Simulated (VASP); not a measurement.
# VASP inputs for AgF (distorted wurtzite)

INCAR

```
IBRION = -1
PREC = Accurate
SIGMA = 0.02
ISMEAR = -1
EDIFF = 1E-7
LWAVE = .FALSE.
NELM = 120
LCHARG = .FALSE.
NSW = 0
ISIF = 2
LREAL = .FALSE.
LASPH = .TRUE.
NBANDS = 26
GGA = PE
ENCUT = 520
```

KPOINTS

```
KPOINTS created by Atomic Simulation Environment
0
Gamma
8 8 4
0 0 0
```

POSCAR

```
Ag F
 1.0000000000000000
     3.1547000000000001    0.0301000000000000   -0.0123000000000000
    -1.5512999999999999    2.6410999999999998   -0.0344000000000000
    -0.0297000000000000   -0.1130000000000000    7.4744999999999999
 Ag  F
   2   2
Cartesian
  0.1472510100000001  1.7840953700000000  0.3563712500000000
  1.5286840800000001  0.7911695000000000  4.0144640699999998
  0.0103606000000001  1.7234480099999998  2.4254958400000000
  1.5576565499999999  0.7572244499999999  6.1251536099999999
```

VASP ran with the recommended PBE PAW datasets (36 valence electrons in the cell).

Task: Predict the results.

Result: gap between bands v and c on the k mesh 0.39 eV; least direct gap on the k mesh 0.74 eV; pressure 2.8 GPa; largest force 1.06 eV/Å.

Time and hardware: the PBE single point behind this (4 atoms in its input) took 2.1 min of wall time on one MPI rank of Intel Xeon Platinum 8488C. Launch command: `mpirun -np 1 vasp_std`. The host was shared, so the time is rough.
